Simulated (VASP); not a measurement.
All values below come from TPSS meta-GGA, VASP's PBE PAW potentials (set 64) (plane waves; VASP).

A VASP calculation is set up with these files.

### KPOINTS
```
Automatic
0
Gamma
7 7 7
0 0 0
```

### INCAR
```
EDIFF = 1E-7
LCHARG = F
ALGO = Normal
ISMEAR = 0
SIGMA = 0.05
ISIF = 2   ! forces and stress, cell fixed
PREC = Accurate
NELM = 100
LMIXTAU = T
LMAXMIX = 4   ! l cut-off of mixed one-centre charges
LREAL = F
LWAVE = F
LASPH = T   ! aspherical one-centre terms
SYSTEM = SrTe
ENCUT = 520   ! plane-wave cut-off (eV)
METAGGA = TPSS
```

File POSCAR:
```
SrTe
1
    0.0000000000     3.3585816826     3.3585816826
    3.3585816826     0.0000000000     3.3585816826
    3.3585816826     3.3585816826     0.0000000000
Sr Te
1 1
Direct
  0.0000000000   0.0000000000   0.0000000000
  0.5000000000   0.5000000000   0.5000000000
```

POTCAR, in this order: Sr_sv Te (PBE.64 set). Program: vasp_std.

What VASP printed:

**OSZICAR**
```
       N       E                     dE             d eps       ncg     rms          rms(c)
DAV:   1     0.927565199524E+02    0.92757E+02   -0.70981E+03   480   0.123E+03
DAV:   2    -0.329082577968E+01   -0.96047E+02   -0.88957E+02   592   0.321E+02
DAV:   3    -0.100523458640E+02   -0.67615E+01   -0.66949E+01   652   0.736E+01
DAV:   4    -0.102592174682E+02   -0.20687E+00   -0.20659E+00   712   0.149E+01
DAV:   5    -0.102636152172E+02   -0.43977E-02   -0.43970E-02   668   0.159E+00    0.798E+01
DAV:   6    -0.245504405188E+02   -0.14287E+02   -0.34553E+01   548   0.675E+01    0.152E+01
DAV:   7    -0.250718749410E+02   -0.52143E+00   -0.22377E+00   808   0.152E+01    0.129E+01
DAV:   8    -0.250557314193E+02    0.16144E-01   -0.75367E-02   552   0.321E+00    0.772E+00
DAV:   9    -0.250166968914E+02    0.39035E-01   -0.13624E+03   480   0.331E+04    0.769E-01
DAV:  10    -0.250423080676E+02   -0.25611E-01   -0.41293E-01   480   0.865E+00    0.871E-01
DAV:  11    -0.250366901316E+02    0.56179E-02   -0.10048E-02   588   0.128E+00    0.132E+00
DAV:  12    -0.250712044493E+02   -0.34514E-01   -0.41909E-02   512   0.257E+00    0.848E-01
DAV:  13    -0.250827325889E+02   -0.11528E-01   -0.70887E-03   544   0.109E+00    0.499E-01
DAV:  14    -0.250820708705E+02    0.66172E-03   -0.28918E-04   620   0.213E-01    0.421E-01
DAV:  15    -0.250801123003E+02    0.19586E-02   -0.16759E-03   508   0.561E-01    0.154E-01
DAV:  16    -0.250826400622E+02   -0.25278E-02   -0.15982E-03   512   0.583E-01    0.961E-02
DAV:  17    -0.250832716586E+02   -0.63160E-03   -0.12168E-04   552   0.162E-01    0.617E-02
DAV:  18    -0.250832786801E+02   -0.70215E-05   -0.98601E-06   596   0.367E-02    0.266E-02
DAV:  19    -0.250832747735E+02    0.39066E-05   -0.14127E-05   552   0.426E-02    0.135E-02
DAV:  20    -0.250832762000E+02   -0.14266E-05   -0.33809E-06   584   0.239E-02    0.108E-02
DAV:  21    -0.250832763776E+02   -0.17757E-06   -0.10653E-07   520   0.432E-03    0.105E-02
DAV:  22    -0.250832783644E+02   -0.19868E-05   -0.47771E-07   552   0.844E-03    0.353E-03
DAV:  23    -0.250832782561E+02    0.10829E-06   -0.42325E-07   532   0.841E-03    0.986E-04
DAV:  24    -0.250832783933E+02   -0.13711E-06   -0.22402E-08   408   0.169E-03    0.320E-04
DAV:  25    -0.250832784044E+02   -0.11127E-07   -0.59205E-09   324   0.927E-04
   1 F= -.25083278E+02 E0= -.25083278E+02  d E =-.810292E-19
```

OUTCAR:
```
------------------------ aborting loop because EDIFF is reached ----------------------------------------
  FORCE on cell =-STRESS in cart. coord.  units (eV):
  Direction    XX          YY          ZZ          XY          YZ          ZX
  --------------------------------------------------------------------------------------
  Total       -0.0019533     -0.0019533     -0.0019533      0.0000000      0.0000000     -0.0000000
  in kB       -0.0413023     -0.0413023     -0.0413023      0.0000000      0.0000000     -0.0000000
  external PRESSURE =      -0.0413023 kB  Pullay stress =       0.0000000 kB
  volume of cell :       75.77
      direct lattice vectors                 reciprocal lattice vectors
     0.000000000  3.358581683  3.358581683    -0.148872366  0.148872366  0.148872366
     3.358581683  0.000000000  3.358581683     0.148872366 -0.148872366  0.148872366
     3.358581683  3.358581683  0.000000000     0.148872366  0.148872366 -0.148872366
 POSITION                                       TOTAL-FORCE (eV/Angst)
 -----------------------------------------------------------------------------------
      0.00000      0.00000      0.00000         0.000000      0.000000     -0.000000
      3.35858      3.35858      3.35858        -0.000000     -0.000000      0.000000
 -----------------------------------------------------------------------------------
    total drift:                                0.000000      0.000000      0.000000
  FREE ENERGIE OF THE ION-ELECTRON SYSTEM (eV)
  ---------------------------------------------------
  free  energy   TOTEN  =       -25.0832784044 eV

  energy  without entropy=      -25.0832784044  energy(sigma->0) =      -25.08327840
```
(Selected blocks of OUTCAR.)

The compound is SrTe in the rock salt structure. It was relaxed first.
